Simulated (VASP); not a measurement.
Consider the following.

```xyz
8
Lattice="2.7554 0.0000 0.0000 -1.3777 2.3863 0.0000 0.0000 0.0000 32.4414" Properties=species:S:1:pos:R:3 pbc="T T T"
Os     1.3777     0.7954    10.7937
Os     0.0000     1.5908     8.6229
Os     1.3777     0.7954    15.1353
Os     0.0000     1.5908    12.9645
Os     1.3777     0.7954    19.4769
Os     0.0000     1.5908    17.3061
Os     1.3777     0.7954    23.8185
Os     0.0000     1.5908    21.6477
```

Calculation: PBE GGA, VASP's PBE PAW potentials (set 64) (plane waves; VASP 6.6.1). Settings: PREC = Normal, EDIFF = 1E-5, 400 eV cut-off, 11×11×1 Γ-centred mesh, first-order Methfessel-Paxton smearing of 0.10 eV, potentials Os.

Question: The ions are relaxed. What does this cell relax into?

Answer: 
```xyz
8
Lattice="2.7554 0.0000 0.0000 -1.3777 2.3863 0.0000 0.0000 0.0000 32.4414" Properties=species:S:1:pos:R:3 pbc="T T T"
Os     1.3777     0.7954    10.7748
Os     0.0000     1.5908     8.6884
Os     1.3777     0.7954    15.1398
Os     0.0000     1.5908    12.9548
Os     1.3777     0.7954    19.4866
Os     0.0000     1.5908    17.3016
Os     1.3777     0.7954    23.7529
Os     0.0000     1.5908    21.6666
```

Question: How much energy does the relaxation gain?

Answer: The energy (σ→0) changes by -12.0 meV/atom, in 9 ionic steps.

The cell is a thin slab with vacuum, built from Os (hcp): (001) face. VASP warned that the highest band is occupied, so more bands are needed.
